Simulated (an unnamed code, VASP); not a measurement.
# F (F2) in two plane-wave programs

Aim: how closely do two programs agree when they are given the same cell, functional and k mesh? The structure shown is the end of the VASP relaxation below.

Main program and level: unnamed code; plane waves, with VASP 6.6.1 beside it; single point at PBEsol.

## Step 1: Starting point

The cell holds 2 atoms: 2 F. Its edges and angles: a = 11.000 Å, b = 11.500 Å, c = 14.000 Å, α = 90.0°, β = 90.0°, γ = 90.0°. Vacuum lies along a, b and c.

As a file:

```cif
data_structure
_symmetry_space_group_name_H-M 'P 1'
_symmetry_Int_Tables_number 1
_cell_length_a 11.0000
_cell_length_b 11.5000
_cell_length_c 14.0000
_cell_angle_alpha 90.000
_cell_angle_beta 90.000
_cell_angle_gamma 90.000
_cell_volume 1771.00
loop_
_atom_site_label
_atom_site_type_symbol
_atom_site_fract_x
_atom_site_fract_y
_atom_site_fract_z
_atom_site_occupancy
F1 F 0.50000 0.50000 0.44970 1
F2 F 0.50000 0.50000 0.55030 1
```

## Step 2: VASP: relaxation, PBEsol

This run makes the geometry at which the two programs are then compared.

Lines of VASP's logs that name or quote its potential files are left out.

The input, INCAR:

```
SYSTEM = F
PREC = Normal
ENCUT = 400
EDIFF = 1E-05
NELM = 120
ISMEAR = 0
SIGMA = 0.01
LREAL = Auto
ALGO = Fast
GGA = PS
NBANDS = 13
LORBIT = 11
LWAVE = .FALSE.
LCHARG = .FALSE.
NCORE = 4
IBRION = 2
NSW = 20
ISIF = 2
EDIFFG = -0.03
POTIM = 0.4
MAXMIX = 40
ISYM = 0
```

The input, POSCAR:

```
F
1.0
   11.0000000000      0.0000000000      0.0000000000
    0.0000000000     11.5000000000      0.0000000000
    0.0000000000      0.0000000000     14.0000000000
F
2
Direct
    0.5000000000      0.5000000000      0.4496428600
    0.5000000000      0.5000000000      0.5503571400
```

The input, KPOINTS:

```
Automatic mesh
0
Gamma
1 1 1
0 0 0
```

Potentials, in the order of the species: F (PBE family, release 64).

Launch:

```bash
mpirun -np 4 vasp_gam
```

Numbers of over 12 decimals in the logs are rounded to 6 here.

Output:

```text
[banner, memory and clock lines left out]
running    4 mpi-ranks, on    1 nodes
 distrk:  each k-point on    4 cores,    1 groups
 distr:  one band on    4 cores,    1 groups

 POSCAR found type information on POSCAR F
 POSCAR found :  1 types and       2 ions
|                                                                             |
|               ----> ADVICE to this user running VASP <----                  |
|                                                                             |
|     You have a (more or less) 'small supercell' and for smaller cells       |
|     it is recommended to use the reciprocal-space projection scheme!        |
|     The real-space optimization is not efficient for small cells and it     |
|     is also less accurate ...                                               |
|     Therefore, set LREAL=.FALSE. in the INCAR file.                         |
|                                                                             |

|                                                                             |
|               ----> ADVICE to this user running VASP <----                  |
|                                                                             |
|     You enforced a specific xc type in the INCAR file but a different       |
|     [... a line on the potential file left out ...]
|     I HOPE YOU KNOW WHAT YOU ARE DOING!                                     |
|                                                                             |

 LDA part: xc-table for (Slater+PW92), standard interpolation
 POSCAR, INCAR and KPOINTS ok, starting setup
 FFT: planning ... GRIDC
 FFT: planning ... GRID_SOFT
 FFT: planning ... GRID
 WAVECAR not read
 entering main loop
       N       E                     dE             d eps       ncg     rms          rms(c)
DAV:   1     0.187404788922E+03    0.18740E+03   -0.29587E+03    34   0.491E+02
DAV:   2     0.581740913446E+02   -0.12923E+03   -0.12499E+03    52   0.973E+01
DAV:   3    -0.269629298316E+01   -0.60870E+02   -0.60539E+02    44   0.121E+02
DAV:   4    -0.473851293215E+01   -0.20422E+01   -0.20422E+01    34   0.289E+01
DAV:   5    -0.474175357722E+01   -0.32406E-02   -0.32395E-02    44   0.969E-01    0.796E+00
RMM:   6    -0.398478003516E+01    0.75697E+00   -0.26467E-01    26   0.443E+00    0.443E+00
RMM:   7    -0.381729021943E+01    0.16749E+00   -0.35585E-01    26   0.539E+00    0.509E-01
RMM:   8    -0.381352349306E+01    0.37667E-02   -0.19842E-02    26   0.134E+00    0.730E-02
RMM:   9    -0.381405037878E+01   -0.52689E-03   -0.16908E-03    26   0.362E-01    0.436E-02
RMM:  10    -0.381449327238E+01   -0.44289E-03   -0.35211E-04    26   0.164E-01    0.214E-02
RMM:  11    -0.381460661461E+01   -0.11334E-03   -0.58894E-05    25   0.583E-02    0.987E-03
RMM:  12    -0.381492689156E+01   -0.32028E-03   -0.85293E-05    25   0.648E-02    0.147E-02
RMM:  13    -0.381492436437E+01    0.25272E-05   -0.80028E-06    19   0.202E-02
   1 F= -.38149244E+01 E0= -.38149244E+01  d E =-.381492E+01
 curvature:   0.00 expect dE= 0.000E+00 dE for cont linesearch  0.000E+00
 trial: gam= 0.00000 g(F)=  0.246E-03 g(S)=  0.000E+00 ort = 0.000E+00 (trialstep = 0.100E+01)
 search vector abs. value=  0.246E-03
 bond charge predicted
       N       E                     dE             d eps       ncg     rms          rms(c)
DAV:   1    -0.381491626281E+01    0.10629E-04   -0.74358E-02    36   0.239E+00    0.881E-02
RMM:   2    -0.381477000793E+01    0.14625E-03   -0.76842E-04    26   0.250E-01    0.593E-02
RMM:   3    -0.381489980899E+01   -0.12980E-03   -0.41262E-04    26   0.174E-01    0.232E-02
RMM:   4    -0.381500542572E+01   -0.10562E-03   -0.26815E-05    22   0.421E-02    0.135E-02
RMM:   5    -0.381502215130E+01   -0.16726E-04   -0.58455E-06    19   0.198E-02    0.693E-03
RMM:   6    -0.381503055246E+01   -0.84012E-05   -0.71664E-06    19   0.205E-02
   2 F= -.38150306E+01 E0= -.38150306E+01  d E =-.106188E-03
 trial-energy change:   -0.000106  1 .order    0.000120   -0.000246    0.000487
 step:   0.3359(harm=  0.3359)  dis= 0.00073  next Energy=    -3.814966 (dE=-0.414E-04)
 bond charge predicted
       N       E                     dE             d eps       ncg     rms          rms(c)
DAV:   1    -0.381516753140E+01   -0.14538E-03   -0.32794E-02    26   0.159E+00    0.570E-02
RMM:   2    -0.381513213480E+01    0.35397E-04   -0.37494E-04    26   0.180E-01    0.766E-03
RMM:   3    -0.381516151313E+01   -0.29378E-04   -0.24010E-05    21   0.456E-02    0.215E-03
RMM:   4    -0.381517231383E+01   -0.10801E-04   -0.22878E-06    19   0.132E-02    0.467E-04
RMM:   5    -0.381518360515E+01   -0.11291E-04   -0.22167E-07    13   0.489E-03    0.471E-04
RMM:   6    -0.381518828981E+01   -0.46847E-05   -0.35650E-07    15   0.487E-03
   3 F= -.38151883E+01 E0= -.38151883E+01  d E =-.263925E-03
 curvature:  -0.17 expect dE=-0.130E-06 dE for cont linesearch -0.130E-06
 trial: gam=-0.05297 g(F)=  0.776E-06 g(S)=  0.000E+00 ort = 0.138E-04 (trialstep = 0.867E+00)
 search vector abs. value=  0.254E-08
 reached required accuracy - stopping structural energy minimisation
```

From OUTCAR (step 2):

```text
ion  position               nearest neighbor table
   1  0.500  0.500  0.450-   2 1.41
   2  0.500  0.500  0.550-   1 1.41

 Found      1 irreducible k-points:

   k-points           NKPTS =      1   k-points in BZ     NKDIM =      1   number of bands    NBANDS=     13

   dimension x,y,z NGX =    54 NGY =   56 NGZ =   70
   dimension x,y,z NGXF=   108 NGYF=  112 NGZF=  140

   ENCUT  =  400.0 eV  29.40 Ry    5.42 a.u.  17.94 18.75 22.83*2*pi/ulx,y,z

   NELECT =      14.0000    total number of electrons

 k-points in reciprocal lattice and weights: Automatic mesh
   0.00000000  0.00000000  0.00000000       1.000

 average (electrostatic) potential at core
       1 -87.8395       2 -87.8395

 E-fermi :  -9.2552

 k-point     1 :       0.0000    0.0000    0.0000
  band No.  band energies     occupation
    ...
      3     -15.4810      2.00000
      4     -12.7872      2.00000
      5     -12.7856      2.00000
      6      -9.3267      2.00000
      7      -9.3251      2.00000
      8      -5.8617      0.00000
      9      -0.2382      0.00000
     10       0.5204      0.00000
     11       0.6197      0.00000
     12       0.9465      0.00000
    ...

  Total       -2.9043978     -2.8369662     -1.8186330     -0.0000001     -0.0000010      0.0000005
  in kB       -2.6275327     -2.5665290     -1.6452696     -0.0000001     -0.0000009      0.0000004
  external PRESSURE =      -2.2797771 kB  Pullay stress =       0.0000000 kB

  energy-cutoff  :      400.00
  volume of cell :     1771.00
      direct lattice vectors                 reciprocal lattice vectors
    11.000000000  0.000000000  0.000000000     0.090909091  0.000000000  0.000000000
     0.000000000 11.500000000  0.000000000     0.000000000  0.086956522  0.000000000
     0.000000000  0.000000000 14.000000000     0.000000000  0.000000000  0.071428571

 POSITION                                       TOTAL-FORCE (eV/Angst)
 -----------------------------------------------------------------------------------
      5.50000      5.75000      6.29573         0.000000     -0.000001      0.003170
      5.50000      5.75000      7.70427        -0.000000      0.000001     -0.003170
 -----------------------------------------------------------------------------------
    total drift:                                0.000000     -0.000000     -0.000022

  FREE ENERGIE OF THE ION-ELECTRON SYSTEM (eV)
  ---------------------------------------------------
  free  energy   TOTEN  =        -3.8151882898 eV

  energy  without entropy=       -3.8151882898  energy(sigma->0) =       -3.81518829

 reached required accuracy - stopping structural energy minimisation

 total charge
# of ion       s       p       d       tot
------------------------------------------
    1        1.799   4.135   0.000   5.934
    2        1.799   4.135   0.000   5.934
--------------------------------------------------
tot          3.597   8.271   0.000  11.868
```

## Step 3: unnamed code: single point, PBEsol

The unnamed code runs on its default PAW (the set named soft_2) files.

The same cell, functional, mesh and smearing now go to the unnamed code, which takes its cutoff from its data sets.

The input, input.yaml:

```yaml
crystal:
  lattice:
    - [11.0, 0.0, 0.0]
    - [0.0, 11.5, 0.0]
    - [0.0, 0.0, 14.0]
  atoms:
    - { symbol: F, position: [0.49999999, 0.50000001, 0.44969516] }
    - { symbol: F, position: [0.50000001, 0.49999999, 0.55030484] }
hamiltonian:
  xc: pbesol
  pseudopotentials: { kind: paw }
kpoints:
  mp_grid: { grid: [1, 1, 1] }
scf:
  occupations: { method: gaussian, width: 0.01 }
  n_extra_bands: 4
output:
  forces: true
  eigenvalues: true
```

Launch:

```bash
dft run input.yaml --threads 4 --pin off --max-ram 18432MiB --backend cpu --events-out ev --progress --plain --runs-dir out
```

Output:

```text
scf.n_extra_bands = 4 over 7 filled bands (N_el = 14.0): the run solves 11 bands
Engine: dft, aarch64-unknown-linux-gnu
Pseudopotentials: kind: paw
Pseudopotential: F, paw, valence charge 7, recommended cutoff 420 eV (normal), F.paw
Functional definition: PBEsol
  exchange = pbesol_x
  correlation = pbesol_c
Crystal: 2 atoms, lattice volume = 1771.000 Å³
Basis set: ecut = 420 eV, 34701 PW (Γ), exchange–correlation on 150×160×192 points (8 copies of the dense FFT grid, shifted against one another)
Bands: 11, of which v1, the nominal top of the filled ones, is band 7 counted from 1 (6 counted from 0)
Symmetry: 8 space group operations
Space group: Pmmm (ITA 47), of the structure as read, at distance tolerance 1.2e-4 Å
k-points: 1
Non-local potential: F, projectors of the file, l = 0: 2, l = 1: 2, l = 2: 1
PAW form: soft (Blöchl's): semilocal exchange-correlation on the pseudo side does not see the compensation charge
PAW frozen core: F, regenerated for the run's functional, and the local potential with it (the file was generated under x = pbe(κ = 0.804, μ = 0.219515), c = pbe(β = 0.066725))
PAW one-centre angular grid: F, 110 points (default); XC on 64 Gauss nodes
Initial density: superposition of atomic densities (neutral atoms: chi_scale 0, normalization atom), corrected by the library's trained network
Initial wavefunctions: pseudopotential atomic-orbital guess
Functional: x = pbesol(κ = 0.804, μ = 0.123457), c = pbesol(β = 0.046)
SCF iter   1: F=—  HF=-1595.286485 eV  |F-HF|=—  |Δ(HF+E_count)|=         —  Δρ=1.02e-3  dr2=7.27e-3  ethr=1.77e-3  ⟨swp⟩=5.0  Hψ=70  notcnv=0
preconditioner: auto → Resta (q_TF=auto, 1.218 Å⁻¹)  ε∞=1.1  [insulator: Δε(μ)=3.594 eV  Ē_g=10.576 eV  σ=0.010 eV  W_gap=1.00  n_scr=52 (ndim 8)  ℏωp=2.8 eV  f_vac=0.958  D(μ)=0.00/eV (n_scr^D=0)  ε∞_Penn≈1.1  vacuum switching on, ρ_ref=8.1e-3 e/Å³]
SCF iter   2: F=—  HF=-1595.284393 eV  |F-HF|=—  |Δ(HF+E_count)|=   2.09e-3  Δρ=1.48e-4  dr2=1.33e-4  ethr=5.19e-5  ⟨swp⟩=3.0  Hψ=40  notcnv=0
SCF iter   3: F=—  HF=-1595.284650 eV  |F-HF|=—  |Δ(HF+E_count)|=   2.57e-4  Δρ=8.35e-5  dr2=2.68e-5  ethr=9.52e-7  ⟨swp⟩=5.0  Hψ=25  notcnv=0
SCF iter   4: F=—  HF=-1595.284793 eV  |F-HF|=—  |Δ(HF+E_count)|=   1.43e-4  Δρ=7.85e-6  dr2=3.21e-7  ethr=1.91e-7  ⟨swp⟩=5.0  Hψ=27  notcnv=0
iter 5 did not close the SCF: its close was put off for the readings that it lacked (scf_convergence_deferred on its scf_iter line)
SCF iter   5: F=-1595.284799 eV  HF=-1595.284799 eV  |F-HF|=2.68e-7  |Δ(HF+E_count)|=   5.82e-6  Δρ=1.49e-6  dr2=6.83e-9  ethr=2.29e-9  ⟨swp⟩=2.0  Hψ=20  notcnv=0
SCF iter   6: F=-1595.284799 eV  HF=-1595.284799 eV  |F-HF|=4.14e-10  |Δ(HF+E_count)|=   2.68e-7  Δρ=1.18e-7  dr2=8.25e-11  ethr=4.88e-11  ⟨swp⟩=6.0  Hψ=54  notcnv=0
SCF 1 converged in 6 iterations: F = -1595.284799 eV  dr2 = 8.25e-11
  greatest PAW one-centre occupation: 0.938 electrons in one spin orbital (limit 2), on the F atom at site 1 (counted from 0), in its partial waves of l = 0
SCF converged after 6 iterations
Free energy (F): -1595.284799 eV
Harris-Foulkes:  -1595.284799 eV  (|F-HF|=4.14e-10)
Internal energy: -1595.284799 eV  (E = F + TS)
E sigma→0 (E₀):  -1595.284799 eV
Fermi energy:    -7.467250 eV
--- Per-component energies (eV) ---
  E_band       = -241.310419
  E_kinetic    = 403.096422
  E_local      = -3102.417794  (includes V_loc(G=0)·N_el)
  E_nonlocal   = 147.503496
  E_hartree    = 1318.194722
  E_xc         = -153.564429
  E_vxc        = -197.775134  (∫ρ·V_xc dr)
  E_paw        = -384.504913  (= ΣΔE_a)
  E_vpaw       = -128.111230  (= ΣTr[D̂ρ^β])
  E_aug_tail   = 0.004004  (compensation charges beyond the density's cutoff)
  E_ewald      = 176.318809
  E_core_change = 0.084885  (= ΣΔE_core)
  E_smearing   = -0.000000  (= −TS)
  E_closure    = 0.000000  (closes the sum)
  Σ components = -1595.284799   (vs F -1595.284799, Δ=0.00e0)
--- Forces (eV/Å), atoms counted from 1 ---
  atom   1  F      0.00000000     0.00000000     0.38021876
  atom   2  F      0.00000000     0.00000000    -0.38021876
  max |Σ_I F_I| component: 0.00e0 eV/Å
--- Band table (eV) ---
  k-point 0: bands = [... 3 lower, -12.7262, -12.7261, -9.2651, -9.2649, -5.6696, -0.1837, 0.6059, 0.6545]
```

Wall time 1.6 s (4 threads of Arm Neoverse V2, shared host); peak memory 0.8 GiB; 4.3 s of CPU time.

Reading the cycles: dr2 is the Hartree energy of the density residual (eV), the measure of convergence; HF is the Harris–Foulkes estimate of the energy, which meets the free energy F at convergence.

## Step 4: Side by side

Known differences besides the potentials themselves: the cutoff is 420 eV in the unnamed code and 400 eV in VASP (PREC = Normal, projectors in real space); the unnamed code makes its cores anew for this functional, VASP keeps those of its PBE data sets; VASP leaves aspherical gradient terms in its spheres out (LASPH is not set), the unnamed code keeps them. Total energies have different zeros and are not compared.

Compared:

| quantity | unnamed code | VASP | difference |
| --- | --- | --- | --- |
| gap on the k mesh (eV) | 3.595 | 3.463 | +0.132 |

At this near-relaxed geometry the largest component of a force difference is 377 meV/Å.

## Step 5: What the set-up changes

Further runs change the set-up of one program: the unnamed code's method, potentials or start, or VASP's data sets, cutoff or form of LDA. The table gives the unnamed code less VASP for each quantity, since a change that brings one quantity closer may part another.

| run | r.m.s. force difference (meV/Å) | gap on the k mesh (eV) |
| --- | --- | --- |
| as above | 218 | 0.13 |
| cores kept as stored | 211 | 0.13 |
| unnamed code's larger PAW set (cutoff 1300 eV) | 244 | 0.15 |
| norm-conserving potentials (cutoff 1143 eV) | 211 | -0.071 |

Wall times of the further runs, in the table's order: the unnamed code 1.4 s, the unnamed code 5.9 s and the unnamed code 4.6 s, on 4 threads of Arm Neoverse V2, shared host.

## Step 6: Summary of results

```yaml
r_m_s_force_difference_single_point_pbesol: 218 meV/Å
difference_in_gap_on_the_k_mesh_single_point_pbesol: 0.13 eV
```

The r.m.s. force difference is 218 meV/Å (single point, PBEsol), beyond the 12 meV/Å picked in this series as the mark of a large difference. By the marks of this series, far apart in the single point, PBEsol pair: the r.m.s. force difference, 218 meV/Å and the difference in gap on the k mesh, 0.13 eV. Single point, PBEsol, norm-conserving potentials (cutoff 1143 eV): the difference in gap on the k mesh goes from 0.13 to -0.071 eV. Such differences can come from data sets, numerical settings and the points named under the comparisons, not from the functional's error against experiment.

[Lines on the potential files, build, host, timing and source positions are cut from VASP's logs without a mark.]

[Logs are printed without paths, hosts, clocks, repeated set-up lines and the standing remarks that a program may print on its own settings, such as how far it seeks lower states.]

[Hosts, paths, dates, database ids (printed as entryN), source tags and the programs' standing remarks are cut or masked in the printed files.]
